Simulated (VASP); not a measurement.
All values below come from PBE GGA, VASP's PBE PAW potentials (set 64) (plane waves; VASP).

VASP input:

### POSCAR
```
Fe
1.4710440
 -1.0000000000   0.9798931915   0.9994820005
  1.0000000000  -0.9798931915   0.9994820005
  1.0000000000   0.9798931915  -0.9994820005
Fe
1
direct
  0.0000000000   0.0000000000   0.0000000000
```

INCAR:
```
ALGO=Normal
EDIFF=1E-6
ENCUT=400
GGA=PE
ISIF=2
ISMEAR=1
ISPIN=2
LASPH=.TRUE.
LCHARG=.FALSE.
LMAXMIX=4
LORBIT=10
LREAL=.FALSE.
LWAVE=.FALSE.
MAGMOM=2.5
NELM=100
NUPDOWN=1
PREC=Accurate
SIGMA=0.1
SYSTEM=Fe
```

KPOINTS:
```
K-points
0
G
 16 16 16
0 0 0
```

POTCAR, in this order: Fe (PBE.64 set). Program: vasp_std.

Problem. What will the output report for the number of irreducible k-points (NKPTS), number of bands (NBANDS), largest plane-wave count, number of space-group operations, FFT grid (NGX, NGY, NGZ)?

Solution. 
number of irreducible k-points (NKPTS): 621
number of bands (NBANDS): 9
largest plane-wave count: 236
number of space-group operations: 8
FFT grid (NGX, NGY, NGZ): 18 × 18 × 18

The compound is Fe in the bcc structure. The cell was not relaxed at this level and is slightly strained from cubic to orthorhombic (Immm). The run is one of a series of settings (NUPDOWN = 1 against the base run), some of them coarse on purpose.
